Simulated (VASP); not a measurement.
# GaF (F-43m) in VASP: notebook, part 2 of 3

VASP 6.6.1.

### Step 3. Band structure, revPBE

INCAR

```
PREC     = Accurate       # precision mode
ENCUT    = 520            # plane-wave cutoff, eV
EDIFF    = 1E-6           # SCF threshold, eV
ISMEAR   = -1             # smearing method
SIGMA    = 0.05           # smearing width, eV
LREAL    = False          # projectors in reciprocal space
LASPH    = True           # aspherical terms in the spheres
NELM     = 100            # most SCF steps
ALGO     = Normal         # electronic algorithm
ISIF     = 2              # what is computed and relaxed
LWAVE    = False          # write WAVECAR
LCHARG   = False          # write CHGCAR
GGA      = RE             # functional
```

KPOINTS

```
regular mesh
0
Gamma
  9 9 9
```

POSCAR

```
GaF
1.0
    0.0000000000      2.5769602800      2.5769602800
    2.5769602800      0.0000000000      2.5769602800
    2.5769602800      2.5769602800      0.0000000000
Ga F
1 1
Direct
    0.2500000000      0.2500000000      0.2500000000
    0.0000000000      0.0000000000      0.0000000000
```

KPOINTS_OPT

```
path GXWKGLUWLK,UX
20
line-mode
reciprocal
 0.0000000000  0.0000000000  0.0000000000  G
 0.5000000000  0.0000000000  0.5000000000  X

 0.5000000000  0.0000000000  0.5000000000  X
 0.5000000000  0.2500000000  0.7500000000  W

 0.5000000000  0.2500000000  0.7500000000  W
 0.3750000000  0.3750000000  0.7500000000  K

 0.3750000000  0.3750000000  0.7500000000  K
 0.0000000000  0.0000000000  0.0000000000  G

 0.0000000000  0.0000000000  0.0000000000  G
 0.5000000000  0.5000000000  0.5000000000  L

 0.5000000000  0.5000000000  0.5000000000  L
 0.6250000000  0.2500000000  0.6250000000  U

 0.6250000000  0.2500000000  0.6250000000  U
 0.5000000000  0.2500000000  0.7500000000  W

 0.5000000000  0.2500000000  0.7500000000  W
 0.5000000000  0.5000000000  0.5000000000  L

 0.5000000000  0.5000000000  0.5000000000  L
 0.3750000000  0.3750000000  0.7500000000  K

 0.6250000000  0.2500000000  0.6250000000  U
 0.5000000000  0.0000000000  0.5000000000  X
```

Potentials or basis: VASP PAW PBE potentials, release 64 (Ga_d, F).

Launch:

```
$ cat potpaw_PBE.64/Ga_d/POTCAR potpaw_PBE.64/F/POTCAR > POTCAR
$ mpirun -np 1 vasp_std > vasp.out
```

OUTCAR:

```text
PREC = Accurate
   ENCUT = 520
   EDIFF = 1E-6
   ISMEAR = -1
   LREAL = False
   LASPH = True
   NELM = 100
   ISIF = 2
   GGA = RE

 ion  position               nearest neighbor table
   1  0.250  0.250  0.250-   2 2.23   2 2.23   2 2.23   2 2.23
   2  0.000  0.000  0.000-   1 2.23   1 2.23   1 2.23   1 2.23

  LATTYP: Found a face centered cubic cell.
 ALAT       =     5.1539205600

  Lattice vectors:

 A1 = (   0.0000000000,   2.5769602800,   2.5769602800)
 A2 = (   2.5769602800,   0.0000000000,   2.5769602800)
 A3 = (   2.5769602800,   2.5769602800,   0.0000000000)

Analysis of symmetry for initial positions (statically):
=====================================================================
 Subroutine PRICEL returns:
 Original cell was already a primitive cell.

 Routine SETGRP: Setting up the symmetry group for a
 face centered cubic supercell.

 Subroutine GETGRP returns: Found 24 space group operations
 (whereof 24 operations were pure point group operations)
 out of a pool of 48 trial point group operations.

The static configuration has the point symmetry T_d .

Analysis of symmetry for dynamics (positions and initial velocities):
=====================================================================
 Subroutine PRICEL returns:
 Original cell was already a primitive cell.

 Routine SETGRP: Setting up the symmetry group for a
 face centered cubic supercell.

 Subroutine GETGRP returns: Found 24 space group operations
 (whereof 24 operations were pure point group operations)
 out of a pool of 48 trial point group operations.

The dynamic configuration has the point symmetry T_d .

 Subroutine INISYM returns: Found 24 space group operations
 (whereof 24 operations are pure point group operations),
 and found     1 'primitive' translations

----------------------------------------------------------------------------------------

                                     Primitive cell

  volume of cell :      34.2258

  direct lattice vectors                    reciprocal lattice vectors
     0.000000000  2.576960280  2.576960280    -0.194027050  0.194027050  0.194027050
     2.576960280  0.000000000  2.576960280     0.194027050 -0.194027050  0.194027050
     2.576960280  2.576960280  0.000000000     0.194027050  0.194027050 -0.194027050

  length of vectors
     3.644372178  3.644372178  3.644372178     0.336064708  0.336064708  0.336064708

  position of ions in fractional coordinates (direct lattice)
     0.250000000  0.250000000  0.250000000
     0.000000000  0.000000000  0.000000000

  ion indices of the primitive-cell ions
   primitive index   ion index
                 1           1
                 2           2

----------------------------------------------------------------------------------------

 KPOINTS: regular mesh

Automatic generation of k-mesh.
 Grid dimensions read from file:
 generate k-points for:    9    9    9

 Generating k-lattice:

  Cartesian coordinates                     Fractional coordinates (reciprocal lattice)
    -0.021558561  0.021558561  0.021558561     0.111111111  0.000000000  0.000000000
     0.021558561 -0.021558561  0.021558561     0.000000000  0.111111111  0.000000000
     0.021558561  0.021558561 -0.021558561     0.000000000  0.000000000  0.111111111

  Length of vectors
     0.037340523  0.037340523  0.037340523

  Shift w.r.t. Gamma in fractional coordinates (k-lattice)
     0.000000000  0.000000000  0.000000000

 Subroutine IBZKPT returns following result:
 ===========================================

 Found     35 irreducible k-points:

 Following reciprocal coordinates:
            Coordinates               Weight
  0.000000  0.000000  0.000000      1.000000
  0.111111  0.000000  0.000000      8.000000
  0.222222  0.000000  0.000000      8.000000
  0.333333  0.000000  0.000000      8.000000
  0.444444  0.000000  0.000000      8.000000
  0.111111  0.111111  0.000000      6.000000
[... 16 lines left out ...]
 -0.333333  0.333333  0.000000     12.000000
  0.444444  0.444444  0.000000      6.000000
 [... further k-points ...]
   k-points           NKPTS =     35   k-points in BZ     NKDIM =     35   number of bands    NBANDS=     14
   number of dos      NEDOS =    301   number of ions     NIONS =      2
   total plane-waves  NPLWV =  21952
   dimension x,y,z NGX =    28 NGY =   28 NGZ =   28
   dimension x,y,z NGXF=    56 NGYF=   56 NGZF=   56
   ions per type =               1   1
   NGX,Y,Z   is equivalent  to a cutoff of  12.77, 12.77, 12.77 a.u.
   NGXF,Y,Z  is equivalent  to a cutoff of  25.55, 25.55, 25.55 a.u.
 SYSTEM =  unknown system
   PREC   = accura    normal or accurate (medium, high low for compatibility)
   ISTART =      0    job   : 0-new  1-cont  2-samecut
   ICHARG =      2    charge: 1-file 2-atom 10-const
   ISPIN  =      1    spin polarized calculation?
   LNONCOLLINEAR =      F non collinear calculations
   LSORBIT =      F    spin-orbit coupling
   LASPH  =      T    aspherical Exc in radial PAW
   ENCUT  =  520.0 eV  38.22 Ry    6.18 a.u.   6.78  6.78  6.78*2*pi/ulx,y,z
   NELM   =    100;   NELMIN=  2; NELMDL= -5     # of ELM steps
   EDIFF  = 0.1E-05   stopping-criterion for ELM
   LREAL  =      F    real-space projection
   EDIFFG = 0.1E-04   stopping-criterion for IOM
   NSW    =      0    number of steps for IOM
   IBRION =     -1    ionic relax: 0-MD 1-quasi-New 2-CG
   NFREE  =      0    steps in history (QN), initial steepest desc. (CG)
   ISIF   =      2    stress and relaxation
   ISYM   =      2    0-nonsym 1-usesym 2-fastsym
   POTIM  = 0.5000    time-step for ionic-motion
   TEBEG  =    0.0;   TEEND  =   0.0 temperature during run
   PSTRESS=    0.0 pullay stress
   NELECT =      20.0000    total number of electrons
   NUPDOWN=      -1.0000    fix difference up-down
   EMIN   =  10.00;   EMAX   =-10.00  energy-range for DOS
   EFERMI =   0.00;   METHOD = LEGACY
   ISMEAR =    -1;   SIGMA  =   0.05  broadening in eV -4-tet -1-fermi 0-gaus
   EFERMI_NEDOS =   21; number of points for ismear=-14 and -15
   IALGO  =     38    algorithm
   IMIX   =      4    mixing-type and parameters
     AMIX     =   0.40;   BMIX     =  1.00
     AMIX_MAG =   1.60;   BMIX_MAG =  1.00
  volume/ion in A,a.u.               =      17.11       115.48
  Fermi-wavevector in a.u.,A,eV,Ry     =   1.368675  2.586421 25.487415  1.873272
  Thomas-Fermi vector in A             =   2.494618
   LORBIT       =      0    0 simple, 1 ext, 2 COOP (PROOUT), +10 PAW based schemes
   GGA     = RE    functional components
   LHFCALC =     F    Hartree Fock is set to
   AEXX    =    0.0000 exact exchange contribution
   IVDW    =     0    specifies the selected vdW correction
   LEPSILON=     F    determine dielectric tensor
   LRPA    =     F    only Hartree local field effects (RPA)
 non-spin polarized calculation
  energy-cutoff  :      520.00
  volume of cell :       34.23
 maximum number of plane-waves:       944
   NGX = 13   NGY = 13   NGZ = 13

 number of electron      20.0000006 magnetization

 Free energy of the ion-electron system (eV)
  ---------------------------------------------------
  ext. energy  EPLUGINS =         0.00000000
  ---------------------------------------------------
  free energy    TOTEN  =        -6.52141788 eV

  energy without entropy =       -6.52141594  energy(sigma->0) =       -6.52141691

 E-fermi :   3.7657     XC(G=0):  -9.2271

 val. band max:        3.2390065416   @ k =  -0.4444   0.4444   0.0000
 cond. band min:       4.2606864791   @ k =  -0.4444   0.4444   0.0000
 fundamental gap:      1.0216799375
 Fermi energy:         3.7657399668

 k-point     1 :       0.0000    0.0000    0.0000
  band No.  band energies     occupation
      1     -21.3321      2.00000
      2     -11.2918      2.00000
      3     -11.2918      2.00000
      4     -11.2918      2.00000
      5     -11.2034      2.00000
      6     -11.2034      2.00000
      7      -2.3546      2.00000
      8      -2.3546      2.00000
      9      -2.3546      2.00000
     10      -2.1183      2.00000
     11       9.9350      0.00000
     12       9.9350      0.00000
     13       9.9350      0.00000
     14      14.6139      0.00000
[... 375 lines left out ...]
 k-point    24 :       0.4444    0.4444    0.0000
  band No.  band energies     occupation
      1     -21.1898      2.00000
      2     -11.2544      2.00000
      3     -11.2024      2.00000
      4     -11.2024      2.00000
      5     -11.1811      2.00000
      6     -11.1708      2.00000
      7      -4.4462      2.00000
      8      -2.9943      2.00000
      9      -2.9943      2.00000
     10       2.8750      2.00000
     11       4.4309      0.00000
     12       9.5241      0.00000
     13       9.5241      0.00000
     14      10.0822      0.00000

 [... further k-points ...]
[... 5 lines left out ...]
  --------------------------------------------------------------------------------------
  -------------------------------------------------------------------------------------
  Total        3.5533891      3.5533891      3.5533891      0.0000000      0.0000000     -0.0000000
  in kB      166.3413331    166.3413331    166.3413331      0.0000000      0.0000000     -0.0000000
  external PRESSURE =     166.3413331 kB  Pullay stress =       0.0000000 kB

 VOLUME and BASIS-vectors are now :
 -----------------------------------------------------------------------------
  energy-cutoff  :      520.00
  volume of cell :       34.23
      direct lattice vectors                 reciprocal lattice vectors
     0.000000000  2.576960280  2.576960280    -0.194027050  0.194027050  0.194027050
     2.576960280  0.000000000  2.576960280     0.194027050 -0.194027050  0.194027050
     2.576960280  2.576960280  0.000000000     0.194027050  0.194027050 -0.194027050

 POSITION                                       TOTAL-FORCE (eV/Angst)
 -----------------------------------------------------------------------------------
      1.28848      1.28848      1.28848        -0.000000     -0.000000     -0.000000
      0.00000      0.00000      0.00000         0.000000      0.000000      0.000000
 -----------------------------------------------------------------------------------
    total drift:                                0.000000      0.000000      0.000001

  FREE ENERGIE OF THE ION-ELECTRON SYSTEM (eV)
  ---------------------------------------------------
  free  energy   TOTEN  =        -6.5214178834 eV

  energy  without entropy=       -6.5214159393  energy(sigma->0) =       -6.52141691
```

Wall time 66 s (1 thread of Intel Xeon Platinum 8488C (Sapphire Rapids), shared host); peak memory 0.17 GiB.

What came out:

```yaml
Free_energy: -6.5214 eV
Pressure: 16.6 GPa
Band_gap_on_the_k_mesh: 1.02 eV, direct
Band_gap_along_the_path: 0.80 eV, direct
```

Levels at the corners of the path, in eV from the valence-band top:
```
point  band 6  band 7  band 8  band 9  band 10  band 11  band 12  band 13  band 14
    Γ  -14.45   -5.60   -5.60   -5.60    -5.37     6.69     6.69     6.69    11.37
    X  -14.41   -7.72   -6.26   -6.26     0.00     0.80     6.28     6.28     6.75
    X  -14.41   -7.72   -6.26   -6.26     0.00     0.80     6.28     6.28     6.75
    W  -14.37   -7.54   -6.51   -6.39    -0.01     2.14     4.06     5.02    10.04
    W  -14.37   -7.54   -6.51   -6.39    -0.01     2.14     4.06     5.02    10.04
    K  -14.38   -7.60   -6.62   -6.12    -0.15     1.75     4.08     6.38     8.60
    K  -14.38   -7.60   -6.62   -6.12    -0.15     1.75     4.08     6.38     8.60
    Γ  -14.45   -5.60   -5.60   -5.60    -5.37     6.69     6.69     6.69    11.37
    Γ  -14.45   -5.60   -5.60   -5.60    -5.37     6.69     6.69     6.69    11.37
    L  -14.40   -7.93   -5.84   -5.84    -1.62     1.71     6.55     6.55    10.84
    L  -14.40   -7.93   -5.84   -5.84    -1.62     1.71     6.55     6.55    10.84
    U  -14.38   -7.60   -6.62   -6.12    -0.15     1.75     4.08     6.38     8.60
    U  -14.38   -7.60   -6.62   -6.12    -0.15     1.75     4.08     6.38     8.60
    W  -14.37   -7.54   -6.51   -6.39    -0.01     2.14     4.06     5.02    10.04
    W  -14.37   -7.54   -6.51   -6.39    -0.01     2.14     4.06     5.02    10.04
    L  -14.40   -7.93   -5.84   -5.84    -1.62     1.71     6.55     6.55    10.84
    L  -14.40   -7.93   -5.84   -5.84    -1.62     1.71     6.55     6.55    10.84
    K  -14.38   -7.60   -6.62   -6.12    -0.15     1.75     4.08     6.38     8.60
    U  -14.38   -7.60   -6.62   -6.12    -0.15     1.75     4.08     6.38     8.60
    X  -14.41   -7.72   -6.26   -6.26     0.00     0.80     6.28     6.28     6.75
```

Caveat: so large a pressure means that the cell lies far from this level's equilibrium, or that cutoff or potentials fall short; the potentials were made for another functional, which shifts forces and pressure; the mesh misses the band edges, which the band path finds closer together.

(Continued in part 3 of 3.)
